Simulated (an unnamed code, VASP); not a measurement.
**Na (Na wire along [100], 4 atoms a period) in two plane-wave programs**

One calculation is typed for both programs; each brings its own data sets. How far apart do they land? Of the first pair: The structure shown is the start of the unnamed-code relaxation below; VASP solves that cell, so the two are compared at the walk's first step.

Method: plane waves, with VASP 6.6.1 beside it; PBE, in the unnamed code.

**1. Starting point**

The cell holds 4 atoms: 4 Na. Its edges and angles: a = 11.000 Å, b = 11.000 Å, c = 4.200 Å, α = 90.0°, β = 90.0°, γ = 90.0°. Vacuum lies along a and b. The structure's axis is c.

**2. The unnamed code: relaxation, PBE**

The unnamed code runs on its default PAW (the set named soft_2) files.

The two programs are compared at the cell with which this relaxation starts, whose forces are those of its first step.

File input.yaml:

```yaml
crystal:
  lattice:
    - [11.0, 0.0, 0.0]
    - [0.0, 11.0, 0.0]
    - [0.0, 0.0, 4.2]
  atoms:
    - { symbol: Na, position: [0.309090909, 0.5, 0.0] }
    - { symbol: Na, position: [0.690909091, 0.5, 0.0] }
    - { symbol: Na, position: [0.5, 0.309090909, 0.5] }
    - { symbol: Na, position: [0.5, 0.690909091, 0.5] }
kpoints:
  mp_grid: { grid: [1, 1, 20] }
scf:
  occupations: { method: fermi_dirac, width: 0.05 }
hamiltonian:
  xc: pbe
relax:
  cell: { fix: [a, b, alpha, beta, gamma] }
  max_steps: 60
```

The run is started by

```
dft run input.yaml --threads 8 --pin off --max-ram 16384MiB --backend cpu --events-out ev --progress --plain --runs-dir out
```

Numbers of over 12 decimals in the logs are rounded to 6 here.

Log:

```text
Engine: dft, aarch64-unknown-linux-gnu
Pseudopotentials: kind: paw
Pseudopotential: Na, paw, valence charge 9, recommended cutoff 420 eV (normal), Na.paw
Functional definition: PBE
  parameter kappa = 0.804
  parameter beta = 0.066725
  exchange = pbe_x(kappa = kappa, mu = beta*pi^2/3)
  correlation = pbe_c(beta = beta)
Crystal: 4 atoms, lattice volume = 508.200 Å³
Basis set: ecut = 420 eV, 9887 PW (Γ), exchange–correlation on 150×150×60 points (8 copies of the dense FFT grid, shifted against one another)
Bands: 22, of which v1, the nominal top of the filled ones, is band 18 counted from 1 (17 counted from 0)
Symmetry: 16 space group operations
Space group: P42/mmc (ITA 131), of the structure as read, at distance tolerance 8.0e-5 Å
k-points: 11 of 20
Non-local potential: Na, projectors of the file, l = 0: 3, l = 1: 2, l = 2: 1
PAW form: soft (Blöchl's): semilocal exchange-correlation on the pseudo side does not see the compensation charge
PAW one-centre angular grid: Na, 110 points (default); XC on 64 Gauss nodes
Initial density: superposition of atomic densities (neutral atoms: chi_scale 0, normalization atom), corrected by the library's trained network
Initial wavefunctions: pseudopotential atomic-orbital guess
Functional: x = pbe(κ = 0.804, μ = 0.219515), c = pbe(β = 0.066725)
SCF iter   1: F=—  HF=-5944.264911 eV  |F-HF|=—  |Δ(HF+E_count)|=         —  Δρ=1.17e-3  dr2=4.40e-2  ethr=1.77e-3  ⟨swp⟩=7.2  Hψ=1277  notcnv=0
preconditioner: auto → LDOS  [metal: Δε(μ)=0.016 eV  Ē_g=2.009 eV  σ=0.050 eV  W_gap=0.08  n_scr=46 (ndim 8)  ℏωp=3.3 eV  f_vac=0.546  D(μ)=3.22/eV (n_scr^D=8)  β→1.0]
SCF iter   2: F=—  HF=-5944.257443 eV  |F-HF|=—  |Δ(HF+E_count)|=   7.47e-3  Δρ=3.85e-4  dr2=1.60e-3  ethr=1.22e-4  ⟨swp⟩=2.6  Hψ=400  notcnv=0
SCF iter   3: F=—  HF=-5944.258798 eV  |F-HF|=—  |Δ(HF+E_count)|=   1.35e-3  Δρ=1.57e-4  dr2=3.59e-4  ethr=4.44e-6  ⟨swp⟩=3.0  Hψ=447  notcnv=0
SCF iter   4: F=—  HF=-5944.258808 eV  |F-HF|=—  |Δ(HF+E_count)|=   1.02e-5  Δρ=8.53e-5  dr2=2.32e-5  ethr=9.96e-7  ⟨swp⟩=2.0  Hψ=399  notcnv=0
SCF iter   5: F=—  HF=-5944.258651 eV  |F-HF|=—  |Δ(HF+E_count)|=   1.58e-4  Δρ=1.53e-5  dr2=5.04e-6  ethr=6.45e-8  ⟨swp⟩=2.0  Hψ=442  notcnv=0
SCF iter   6: F=—  HF=-5944.258652 eV  |F-HF|=—  |Δ(HF+E_count)|=   9.20e-7  Δρ=3.13e-6  dr2=3.75e-7  ethr=1.40e-8  ⟨swp⟩=2.4  Hψ=318  notcnv=0
SCF iter   7: F=-5944.258652 eV  HF=-5944.258652 eV  |F-HF|=3.61e-9  |Δ(HF+E_count)|=   4.62e-8  Δρ=4.66e-7  dr2=2.78e-9  ethr=2.78e-10  ⟨swp⟩=4.2  Hψ=715  notcnv=0
SCF 1 converged in 7 iterations: F = -5944.258652 eV  dr2 = 2.78e-9
  greatest PAW one-centre occupation: 0.999 electrons in one spin orbital (limit 2), on the Na atom at site 3 (counted from 0), in its partial waves of l = 0
relax step   1: F+E_penalty+E_count = -5944.25865157 eV  Δ(F+E_penalty+E_count) = +0.000e0 eV  max|allowed force component| = 7.144e-2 eV/Å  Δτ_max = 0.0000 Å  P = -0.147 GPa  Ω = 508.200 Å³  fix = [a, b, alpha, beta, gamma]  reactions: a +0.041, b +0.041 GPa  (7 SCF iters, dr2 threshold 1.00e-7 eV, accepted)
[...]
relax step   2: F+E_penalty+E_count = -5944.27982200 eV  Δ(F+E_penalty+E_count) = -2.117e-2 eV  max|allowed force component| = 5.451e-2 eV/Å  Δτ_max = 0.0057 Å  P = -0.122 GPa  Ω = 501.997 Å³  energy of the carried Pulay correction = +2.785e-5 eV  fix = [a, b, alpha, beta, gamma]  reactions: a +0.065, b +0.065 GPa  (4 SCF iters, dr2 threshold 4.00e-7 eV, accepted)
[...]
relax step   4: F+E_penalty+E_count = -5944.38765884 eV  Δ(F+E_penalty+E_count) = -3.895e-2 eV  max|allowed force component| = 1.456e-2 eV/Å  Δτ_max = 0.0415 Å  P = +0.061 GPa  Ω = 451.689 Å³  energy of the carried Pulay correction = +2.670e-4 eV  fix = [a, b, alpha, beta, gamma]  reactions: a +0.145, b +0.145 GPa  (5 SCF iters, dr2 threshold 3.28e-7 eV, accepted)
[...]
relax step   5: F+E_penalty+E_count = -5944.39004724 eV  Δ(F+E_penalty+E_count) = -2.388e-3 eV  max|allowed force component| = 6.703e-3 eV/Å  Δτ_max = 0.0013 Å  P = +0.097 GPa  Ω = 446.257 Å³  energy of the carried Pulay correction = +2.944e-4 eV  fix = [a, b, alpha, beta, gamma]  reactions: a +0.159, b +0.159 GPa  (5 SCF iters, dr2 threshold 2.90e-8 eV, accepted)
[...]
relax step   6: F+E_penalty+E_count = -5944.39024735 eV  Δ(F+E_penalty+E_count) = -2.001e-4 eV  max|allowed force component| = 9.383e-5 eV/Å  Δτ_max = 0.0038 Å  P = +0.113 GPa  Ω = 444.563 Å³  energy of the carried Pulay correction = +3.029e-4 eV  fix = [a, b, alpha, beta, gamma]  reactions: a +0.169, b +0.169 GPa  (7 SCF iters, accepted)
[...]
relax step   7: F+E_penalty+E_count = -5944.38945812 eV  Δ(F+E_penalty+E_count) = +7.892e-4 eV  max|allowed force component| = 1.634e-4 eV/Å  Δτ_max = 0.0000 Å  P = +0.114 GPa  Ω = 444.563 Å³  fix = [a, b, alpha, beta, gamma]  reactions: a +0.170, b +0.170 GPa  stress off target by 2.17e-3 GPa on what of the cell is left free  SCF on the basis re-selected at this cell (its energy is not comparable with the rows above)  (6 SCF iters)
basis re-selected at this cell: Δ(F+E_penalty+E_count) = +7.892e-4 eV, ΔP = +0.001 GPa vs the last step (what re-selecting the basis moved, of the pressure what is left beyond the Pulay correction that the steps carried, after the strain that the cell walked since its last selection, with what the two solves' SCF thresholds leave and, on support functions, any second-order correction that the steps lacked; it is no measure of the basis error at this ecutwfc). The dense FFT grid was sized anew with the basis: this SCF ran on 75×75×25 points, the steps before it on 75×75×30, so part of this shift can come from that change (see relax.cell in the input reference). [rest of the remark cut]
SCF converged after 6 iterations
Free energy (F): -5944.389458 eV
Harris-Foulkes:  -5944.389458 eV  (|F-HF|=3.64e-12)
Internal energy: -5944.375232 eV  (E = F + TS)
E sigma→0 (E₀):  -5944.382345 eV
Entropy (-TS):   -0.014226 eV (-3.557 meV/atom)
Fermi energy:    -1.075602 eV
--- Per-component energies (eV) ---
  E_band       = -1072.367497
  E_kinetic    = 480.410453
  E_local      = -9071.165977  (includes V_loc(G=0)·N_el)
  E_nonlocal   = 460.466957
  E_hartree    = 3706.768361
  E_xc         = -152.315414
  E_vxc        = -195.637761  (∫ρ·V_xc dr)
  E_paw        = -1052.763235  (= ΣΔE_a)
  E_vpaw       = -159.977732  (= ΣTr[D̂ρ^β])
  E_aug_tail   = -0.000126  (compensation charges beyond the density's cutoff)
  E_ewald      = -315.776251
  E_smearing   = -0.014226  (= −TS)
  E_closure    = -0.000000  (closes the sum)
  Σ components = -5944.389458   (vs F -5944.389458, Δ=0.00e0)
--- Forces (eV/Å), atoms counted from 1 ---
  atom   1  Na     0.00016345     0.00000000     0.00000000
  atom   2  Na    -0.00016345     0.00000000     0.00000000
  atom   3  Na     0.00000000     0.00016345     0.00000000
  atom   4  Na     0.00000000    -0.00016345     0.00000000
  max |Σ_I F_I| component: 5.42e-20 eV/Å
--- Stress (GPa, compression-positive) ---
        0.170412       0.000000       0.000000
        0.000000       0.170412       0.000000
        0.000000       0.000000       0.002165
  P = ⅓ Tr σ = 0.1143 GPa (1.143 kbar)
--- Relaxed structure (6 steps of the walk, 6 accepted, 1 SCFs on fresh bases) ---
  F+E_penalty+E_count = -5944.38945812 eV   max|allowed force component| = 1.634e-4 eV/Å   (the final SCF, on the basis selected at the relaxed cell)
  cell:  # Å, volume = 444.5634 Å³
    - [11.0, 0.0, 0.0]
    - [0.0, 11.0, 0.0]
    - [0.0, 0.0, 3.674078]
  atoms:
    - { symbol: Na, position: [0.306883, 0.5, 0.0] }
    - { symbol: Na, position: [0.693117, 0.5, 0.0] }
    - { symbol: Na, position: [0.5, 0.306883, 0.500000] }
    - { symbol: Na, position: [0.5, 0.693117, 0.500000] }
```

Run time: 7 s. Hardware: 8 threads of Arm Neoverse V1, shared host.

**3. VASP: single point, PBE, start cell, pair 1**

The same cell, functional, mesh and smearing now go to VASP, with its own data sets.

Lines of VASP's logs that name or quote its potential files are left out.

File INCAR:

```
SYSTEM = Na
PREC = Accurate
ENCUT = 400
EDIFF = 1E-06
NELM = 120
ISMEAR = -1
SIGMA = 0.05
LREAL = .FALSE.
ALGO = Normal
GGA = PE
NBANDS = 20
LORBIT = 11
LWAVE = .FALSE.
LCHARG = .FALSE.
ISIF = 2
LASPH = .TRUE.
GGA_COMPAT = .FALSE.
```

File POSCAR:

```
Na
1.0
   11.0000000000      0.0000000000      0.0000000000
    0.0000000000     11.0000000000      0.0000000000
    0.0000000000      0.0000000000      4.2000000000
Na
4
Direct
    0.3090909091      0.5000000000      0.0000000000
    0.6909090909      0.5000000000      0.0000000000
    0.5000000000      0.3090909091      0.5000000000
    0.5000000000      0.6909090909      0.5000000000
```

File KPOINTS:

```
Automatic mesh
0
Gamma
1 1 20
0 0 0
```

PAW data sets: Na_pv (PBE family, release 64).

The run is started by

```
mpirun -np 1 vasp_std
```

Log:

```text
[banner, memory and clock lines left out]
running    1 mpi-ranks, on    1 nodes
 distrk:  each k-point on    1 cores,    1 groups
 distr:  one band on    1 cores,    1 groups

 POSCAR found type information on POSCAR Na
 POSCAR found :  1 types and       4 ions
 LDA part: xc-table for (Slater+PW92), standard interpolation
 POSCAR, INCAR and KPOINTS ok, starting setup
 FFT: planning ... GRIDC
 FFT: planning ... GRID_SOFT
 FFT: planning ... GRID
 WAVECAR not read
 entering main loop
       N       E                     dE             d eps       ncg     rms          rms(c)
DAV:   1     0.120694431452E+03    0.12069E+03   -0.12492E+04   640   0.824E+02
DAV:   2     0.120432865569E+01   -0.11949E+03   -0.11871E+03   472   0.279E+02
DAV:   3    -0.403803777907E+01   -0.52424E+01   -0.52191E+01   516   0.705E+01
DAV:   4    -0.414022023444E+01   -0.10218E+00   -0.10206E+00   520   0.945E+00
DAV:   5    -0.414393406448E+01   -0.37138E-02   -0.37137E-02   552   0.172E+00    0.104E+00
DAV:   6    -0.395536820060E+01    0.18857E+00   -0.15944E-01   448   0.117E+00    0.658E-01
DAV:   7    -0.381334198984E+01    0.14203E+00   -0.30839E-01   456   0.190E+00    0.242E-01
DAV:   8    -0.383160535825E+01   -0.18263E-01   -0.47427E-02   440   0.735E-01    0.102E-01
DAV:   9    -0.383245112778E+01   -0.84577E-03   -0.32315E-03   452   0.227E-01    0.904E-02
DAV:  10    -0.383576024395E+01   -0.33091E-02   -0.68301E-03   440   0.284E-01    0.646E-02
DAV:  11    -0.383603641526E+01   -0.27617E-03   -0.15368E-03   448   0.185E-01    0.220E-02
DAV:  12    -0.383695985579E+01   -0.92344E-03   -0.82961E-04   440   0.976E-02    0.184E-02
DAV:  13    -0.383693608019E+01    0.23776E-04   -0.17922E-04   452   0.557E-02    0.754E-03
DAV:  14    -0.383697660485E+01   -0.40525E-04   -0.42558E-05   448   0.298E-02    0.229E-03
DAV:  15    -0.383697782460E+01   -0.12198E-05   -0.24045E-06   404   0.126E-02    0.167E-03
DAV:  16    -0.383697816374E+01   -0.33914E-06   -0.52303E-07   320   0.390E-03
   1 F= -.38369782E+01 E0= -.38250032E+01  d E =-.239500E-01
```

[end of part 1 of 2]

[Lines on the potential files, build, host, timing and source positions are cut from VASP's logs without a mark.]

[Logs are printed without paths, hosts, clocks, repeated set-up lines and the standing remarks that a program may print on its own settings, such as how far it seeks lower states.]

[Hosts, paths, dates, database ids (printed as entryN), source tags and the programs' standing remarks are cut or masked in the printed files.]

[VASP runs that did not converge can be left out without a line of their own.]
